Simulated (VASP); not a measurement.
VASP runs on BN (hex) share one base input (LDA (Ceperley-Alder, Perdew-Zunger), plane waves, VASP's LDA PAW potentials (set 64)) and change the settings named in each case.

File KPOINTS:
```
Automatic mesh
0
Gamma
8 8 3
0 0 0
```

INCAR:
```
SYSTEM = BN
PREC = Accurate; ENCUT = 700; LREAL = F
LASPH = T
EDIFF = 1E-7; NELM = 100; ALGO = Normal
ISMEAR = 0; SIGMA = 0.05
ISIF = 2
LWAVE = F; LCHARG = F
```

**POSCAR**
```
BN
1
    1.2520000000    -2.1685280000     0.0000000000
    1.2520000000     2.1685280000     0.0000000000
    0.0000000000     0.0000000000     6.6600000000
B N
2 2
Direct
  0.3333330000   0.6666670000   0.2500000000
  0.6666670000   0.3333330000   0.7500000000
  0.6666670000   0.3333330000   0.2500000000
  0.3333330000   0.6666670000   0.7500000000
```

POTCAR, in this order: B N (LDA.64 set). Program: vasp_std.

```json
[
 {"change": "base run", "electronic steps": "13"},
 {"change": "LOPTICS = .TRUE., NBANDS = 9, NEDOS = 601", "electronic steps": "14"},
 {"change": "LOPTICS = .TRUE., NBANDS = 10, NEDOS = 601", "electronic steps": "13"},
 {"change": "LOPTICS = .TRUE., NBANDS = 12, NEDOS = 601", "electronic steps": "13"},
 {"change": "LOPTICS = .TRUE., NBANDS = 16, NEDOS = 601", "electronic steps": "13"},
 {"change": "LOPTICS = .TRUE., NBANDS = 24, NEDOS = 601", "electronic steps": "13"},
 {"change": "LOPTICS = .TRUE., NBANDS = 40, NEDOS = 601", "electronic steps": "13"},
 {"change": "LOPTICS = .TRUE., NBANDS = 72, NEDOS = 601", "electronic steps": "13"},
 {"change": "LOPTICS = .TRUE., NBANDS = 136, NEDOS = 601", "electronic steps": "13"}
]
```

The compound is BN in the hex structure. The cell was not relaxed at this level.
